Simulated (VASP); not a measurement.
All values below come from PBE GGA with D3 dispersion (zero damping), VASP's PBE PAW potentials (set 64) (plane waves; VASP).

Input for VASP

**POSCAR**
```
MgSe
1
    0.0000000000     2.7279974569     2.7279974569
    2.7279974569     0.0000000000     2.7279974569
    2.7279974569     2.7279974569    -0.0000000000
Mg Se
1 1
Direct
  0.0000000000   1.0000000000   0.0000000000
  0.5000000000   0.5000000000   0.5000000000
```

**INCAR**
```
# general
SYSTEM  = MgSe
PREC    = Accurate
ENCUT   = 520   # plane-wave cut-off (eV)
LREAL   = .FALSE.   # projection in real space or not
LASPH   = .TRUE.   # aspherical one-centre terms
ICHARG  = 11   # fixed density

# electronic loop
EDIFF   = 1E-7   # SCF stop (eV)
NELM    = 100   # most electronic steps
ALGO    = Normal   # blocked Davidson
LMAXMIX = 4   # l cut-off of mixed one-centre charges

# smearing
ISMEAR  = 0   # Gaussian
SIGMA   = 0.05

# functional
GGA     = PE
IVDW    = 11   # D3, zero damping

# output
LWAVE   = .FALSE.
LCHARG  = .FALSE.
LORBIT  = 11   # lm-projected
```

**KPOINTS**
```
k-points along high-symmetry lines
15
Line-mode
Reciprocal
  0.000000   0.000000   0.000000 ! GAMMA
  0.500000  -0.000000   0.500000 ! X

  0.500000  -0.000000   0.500000 ! X
  0.625000   0.250000   0.625000 ! U

  0.375000   0.375000   0.750000 ! K
  0.000000   0.000000   0.000000 ! GAMMA

  0.000000   0.000000   0.000000 ! GAMMA
  0.500000   0.500000   0.500000 ! L

  0.500000   0.500000   0.500000 ! L
  0.500000   0.250000   0.750000 ! W

  0.500000   0.250000   0.750000 ! W
  0.500000  -0.000000   0.500000 ! X
```

POTCAR, in this order: Mg Se (PBE.64 set). Program: vasp_std. Read from the step before: CHGCAR.

The resulting files:

**OSZICAR**
```
       N       E                     dE             d eps       ncg     rms          rms(c)
DAV:   1     0.230644397471E+02    0.23064E+02   -0.35370E+03  1440   0.796E+02
DAV:   2    -0.552413739156E+01   -0.28589E+02   -0.27579E+02  1960   0.966E+01
DAV:   3    -0.639904274853E+01   -0.87491E+00   -0.87491E+00  1792   0.231E+01
DAV:   4    -0.640186566332E+01   -0.28229E-02   -0.28229E-02  2272   0.147E+00
DAV:   5    -0.640187040037E+01   -0.47370E-05   -0.47370E-05  1840   0.415E-02
DAV:   6    -0.640187043932E+01   -0.38955E-07   -0.38955E-07  2272   0.267E-03
   1 F= -.69669722E+01 E0= -.69669722E+01  d E =-.167934E-14
```

OUTCAR:
```
 val. band max:        3.2048898457   @ k =   0.0000   0.0000   0.0000

 cond. band min:       5.0025972924   @ k =   0.5000   0.0000   0.5000



 k-point     1 :       0.0000    0.0000    0.0000
  band No.  band energies     occupation
      1      -9.7241      2.00000
      2       3.2049      2.00000
      3       3.2049      2.00000
      4       3.2049      2.00000
      5       5.7838      0.00000
      6      10.6177      0.00000
      7      10.6177      0.00000
      8      10.6177      0.00000

 k-point     2 :       0.0357    0.0000    0.0357
  band No.  band energies     occupation
      1      -9.7094      2.00000
      2       3.0584      2.00000
      3       3.1725      2.00000
      4       3.1725      2.00000
      5       5.9506      0.00000
      6      10.5046      0.00000
      7      10.6782      0.00000
      8      10.6782      0.00000

 k-point     3 :       0.0714    0.0000    0.0714
  band No.  band energies     occupation
      1      -9.6656      2.00000
      2       2.7016      2.00000
      3       3.0797      2.00000
      4       3.0797      2.00000
      5       6.3644      0.00000
      6      10.2152      0.00000
      7      10.8539      0.00000
      8      10.8539      0.00000

 k-point     4 :       0.1071    0.0000    0.1071
  band No.  band energies     occupation
      1      -9.5940      2.00000
      2       2.2548      2.00000
      3       2.9378      2.00000
      4       2.9378      2.00000
      5       6.8882      0.00000
      6       9.8373      0.00000
      7      11.1294      0.00000
      8      11.1410      0.00000

 k-point     5 :       0.1429    0.0000    0.1429
  band No.  band energies     occupation
      1      -9.4966      2.00000
      2       1.7843      2.00000
      3       2.7615      2.00000
      4       2.7615      2.00000
      5       7.4064      0.00000
      6       9.4326      0.00000
      7      10.4615      0.00000
      8      11.4832      0.00000
...
```

The density is held fixed in this step, so its total energy and stress have no physical meaning.

The compound is MgSe in the rock salt structure. It was relaxed first.
